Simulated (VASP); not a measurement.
Crystal: AlB2N3.

```xyz
6
Lattice="3.8160 0.0000 0.0000 -1.9080 3.3047 0.0000 0.0000 0.0000 4.8214" Properties=species:S:1:pos:R:3 pbc="T T T"
Al    0.0000    0.0000    0.0000
B     0.0000    0.0000    2.4107
B     1.9080    1.1016    2.4107
N     0.0000    2.2032    0.0000
N     1.9080    1.1016    0.0000
N     0.0000    2.2032    2.4107
```

The cell was generated, and may not be a known phase.

- Program: VASP 6.6.1
- Task: relaxation of cell and atoms
- Functional: PBE
- Potentials or basis: VASP PAW PBE potentials, release 64 (Al, B, N)
- Cutoff: 600 eV
- k mesh: 6 × 6 × 4
- Occupations: gaussian, width 0.1 eV
- Spin: no spin polarisation

At the start: pressure -25.9 GPa; volume 10.13 Å³/atom.

Where does the relaxation end?

Over 8 steps the energy falls by 232.4 meV/atom and the volume is 7.94 Å³/atom (-21.7 %); space group P-6m2 (No. 187, to 0.1 Å) before and after.

Step by step:
| step | energy change (eV) | largest force (eV/Å) | pressure (GPa) | volume (Å³) |
| --- | --- | --- | --- | --- |
| 1 | 0.0000 | 0.0000 | -25.91 | 60.80 |
| 2 | -1.1727 | 0.0000 | 4.93 | 47.49 |
| 3 | -1.1915 | 0.0000 | 0.01 | 48.68 |
| 4 | -1.3629 | 0.0000 | 1.48 | 47.56 |
| 5 | -1.3866 | 0.0000 | 2.51 | 47.13 |
| 6 | -1.3879 | 0.0000 | 2.94 | 46.98 |
| 7 | -1.3923 | 0.0000 | -1.56 | 48.02 |
| 8 | -1.3944 | 0.0000 | 0.05 | 47.64 |

Final structure:
```
Al B N
1.0
     3.61078    0.00000    0.00000
    -1.80539    3.12703    0.00000
     0.00000    0.00000    4.21906
Al B N
1 2 3
Direct
  0.00000 0.00000 0.00000
  0.00000 0.00000 0.50000
  0.66667 0.33333 0.50000
  0.33333 0.66667 0.00000
  0.66667 0.33333 0.00000
  0.33333 0.66667 0.50000
```

Caveat: the volume moved by over 15 % at a fixed basis, so the end points are rough; the highest band is partly filled, so the run has too few bands.

The PBE cell relaxation behind this (6 atoms in its input) took 2.6 min of wall time on one MPI rank of Intel Xeon 8481C. Command: `mpirun -np 1 vasp_std > vasp.out`. The host was shared, so the time is rough.
